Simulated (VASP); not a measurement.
VASP runs on YNi2 (space group Fd-3m) share one base input (LDA (Ceperley-Alder, Perdew-Zunger), plane waves, VASP's LDA PAW potentials (set 64)) and change the settings named in each case.

### INCAR
```
# general
SYSTEM =YNi2
PREC   =Accurate
ENCUT  =300   # plane-wave cut-off (eV)
LREAL  =.FALSE.
LASPH  =.TRUE.

# electronic loop
EDIFF  =1E-6   # SCF stop (eV)
NELM   =100   # most electronic steps
ALGO   =Normal
LMAXMIX=4   # l cut-off of mixed one-centre charges

# smearing
ISMEAR =-1   # Fermi-Dirac
SIGMA  =0.136   # width (eV)

# ions
ISIF   =2

# output
LWAVE  =.FALSE.
LCHARG =.FALSE.
```

### KPOINTS
```
Regular mesh
0
gamma
 7 7 7
```

### POSCAR
```
YNi2
1
    0.0000000000     3.5735680000     3.5735680000
    3.5735680000     0.0000000000     3.5735680000
    3.5735680000     3.5735680000     0.0000000000
Y Ni
2 4
Direct
  0.5000000000   0.5000000000   0.5000000000
  0.7500000000   0.7500000000   0.7500000000
  0.1250000000   0.1250000000   0.6250000000
  0.1250000000   0.6250000000   0.1250000000
  0.1250000000   0.1250000000   0.1250000000
  0.6250000000   0.1250000000   0.1250000000
```

POTCAR, in this order: Y_sv Ni (LDA.64 set). Program: vasp_std.

```
change                                                                                                                                                              E(σ→0) (eV/atom)  pressure (GPa)    −TS (eV)
------------------------------------------------------------------------------------------------------------------------------------------------------------------  ----------------  --------------  ----------
base run                                                                                                                                                                     -7.1485           -8.41     -0.2403
GGA = PS, POTCAR Y_sv Ni (PBE.64 set)                                                                                                                                        -6.8023      (withheld)     -0.2449
GGA_COMPAT = .FALSE., LNONCOLLINEAR = .TRUE., LSORBIT = .TRUE., MAGMOM = 0.0 0.0 0.0 0.0 0.0 0.0 0.0 0.0 0.0 0.0 0.0 0.0 0.0 0.0 0.0 0.0 0.0 0.0, program vasp_ncl           -7.1720           -8.48     -0.2410
KPOINTS 6×6×6 Γ-centred mesh                                                                                                                                                 -7.1498           -8.41     -0.2346
```

Problem. One entry is withheld; supply it.

Solution. 
- GGA = PS, POTCAR Y_sv Ni (PBE.64 set), pressure (GPa): -4.00

Energies of different potentials or functionals have different zeros.  At 300 eV the pressure can carry a Pulay error. −TS moves more between the two k-meshes than between the two functionals, so its differences here aren't converged.

Left out are runs that ran out of time, are held back, or changed the cell or the kind of run, fixed moments of cells without a moment, rows past the twelfth, gaps on odd meshes, pressures of charged cells and columns that move by less than the noise.

The structure comes from a computed database's YNi2 entry (Fd-3m); how it stands against other phases isn't given here. The cell was not relaxed at this level, its lattice was scaled by up to 2.5 %.
